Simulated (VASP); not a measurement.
Computed with r2SCAN meta-GGA, VASP's PBE PAW potentials (set 64) (plane waves; VASP).

A VASP calculation is set up with these files.

### POSCAR
```
O
1.0
  0.0000000000   1.5874010000   1.5874010000
  1.5874010000   0.0000000000   1.5874010000
  1.5874010000   1.5874010000   0.0000000000
O
1
Direct
  0.0000000000   0.0000000000   0.0000000000
```

### INCAR
```
# general
SYSTEM   =  O
PREC     =  Accurate
ENCUT    =  520
LREAL    =  F
LASPH    =  T

# electronic loop
EDIFF    =  1E-6
NELM     =  100
ALGO     =  Normal
LMIXTAU  =  T

# smearing
ISMEAR   =  0
SIGMA    =  0.05

# functional
METAGGA  =  R2SCAN

# ions
IBRION   =  2
NSW      =  60
ISIF     =  3
EDIFFG   =  -0.01

# output
LWAVE    =  F
LCHARG   =  F
```

**KPOINTS**
```
kpoints
0
Gamma
  13 13 13
0 0 0
```

POTCAR, in this order: O (PBE.64 set). Program: vasp_std.

Energy and stress use the plane-wave basis of the starting cell.

**Question.** What does the run give for the energy per atom (σ→0), volume per atom, band gap (on the k-mesh)?

**Answer.** 
```yaml
energy per atom (σ→0): -2.984 eV/atom
band gap (on the k-mesh): none (metal, semimetal or under 0.01 eV)
volume_per_atom: 7.69 Å³/atom
```

### OSZICAR
```
...
DAV:   1    -0.298519161150E+01   -0.81458E-03   -0.22607E-02  1176   0.166E+00    0.191E-01
DAV:   2    -0.298449940963E+01    0.69220E-03   -0.14103E-03  1176   0.357E-01    0.723E-02
DAV:   3    -0.298443135082E+01    0.68059E-04   -0.35192E-04  1176   0.238E-01    0.705E-03
DAV:   4    -0.298445672976E+01   -0.25379E-04   -0.41557E-05  1176   0.914E-02    0.378E-03
DAV:   5    -0.298448786523E+01   -0.31135E-04   -0.59418E-06  1176   0.311E-02    0.112E-03
DAV:   6    -0.298448457486E+01    0.32904E-05   -0.23305E-07   637   0.749E-03    0.582E-04
DAV:   7    -0.298448553137E+01   -0.95651E-06   -0.23325E-07   595   0.619E-03
   3 F= -.29844855E+01 E0= -.29837637E+01  d E =-.607936E-02
```

The structure was generated: O was put into the fcc type (Fm-3m), which need not be its known phase. This run relaxes it without spin polarisation, so magnetic states, which may lie lower, aren't tried. Symmetry was kept, so distortions that lower it aren't found.
